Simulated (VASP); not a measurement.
Level of theory: rev-vdW-DF2, VASP's PBE PAW potentials (set 64) (plane waves; VASP).

VASP input:

**POSCAR**
```
RuAl
3.0208120
  0.9999998843   0.0000000000   0.0000000000
  0.0000000000   0.9999998843   0.0000000000
  0.0000000000   0.0000000000   0.9999998843
Al Ru
1 1
Cartesian
  0.4999999422   0.4999999422   0.4999999422
  0.0000000000   0.0000000000   0.0000000000
```

KPOINTS:
```
Automatic mesh
0
Gamma
12 12 12
0 0 0
```

INCAR:
```
ENCUT  =  520
LREAL  =  F   # projection in real space or not
EDIFF  =  1E-7   # SCF stop (eV)
GGA  =  MK
PREC  =  Accurate
LASPH  =  T   # aspherical one-centre terms
AGGAC  =  0.0
NELM  =  100   # most electronic steps
ISMEAR  =  1   # Methfessel-Paxton
PARAM1  =  0.1234568
SIGMA  =  0.1
ISIF  =  2
LMAXMIX  =  4   # l cut-off of mixed one-centre charges
LUSE_VDW  =  T
ZAB_VDW  =  -1.8867
ALGO  =  Normal
SYSTEM  =  RuAl
LWAVE  =  F
PARAM2  =  0.7114
LCHARG  =  F
```

POTCAR, in this order: Al Ru_pv (PBE.64 set). Program: vasp_std.

Predict the energy per atom (σ→0), pressure, band gap (on the k-mesh).

```
Quantity                                                     Value
------------------------  ----------------------------------------
energy per atom (σ→0)                               -5.260 eV/atom
band gap (on the k-mesh)  none (metal, semimetal or under 0.01 eV)
pressure                                                 -5.97 GPa
```

File OSZICAR:
```
...
DAV:   7    -0.105353782091E+02    0.78865E-01   -0.31128E-01  2128   0.660E+00    0.198E+00
DAV:   8    -0.105203082183E+02    0.15070E-01   -0.19190E-02  2164   0.140E+00    0.179E-01
DAV:   9    -0.105202252479E+02    0.82970E-04   -0.25047E-04  2452   0.148E-01    0.114E-01
DAV:  10    -0.105202240825E+02    0.11654E-05   -0.36584E-05  2372   0.797E-02    0.838E-03
DAV:  11    -0.105202234202E+02    0.66228E-06   -0.15718E-06  2388   0.162E-02    0.437E-03
DAV:  12    -0.105202229729E+02    0.44725E-06   -0.10339E-07  1336   0.330E-03    0.431E-04
DAV:  13    -0.105202230015E+02   -0.28590E-07   -0.12552E-08  1080   0.110E-03
   1 F= -.10520223E+02 E0= -.10520151E+02  d E =-.216645E-03
```

The compound is RuAl in the CsCl type structure. This cell is one point of a volume scan, at 1.03 of the reference volume. The electron count is odd and the run is not spin-polarised, which forces a metal.
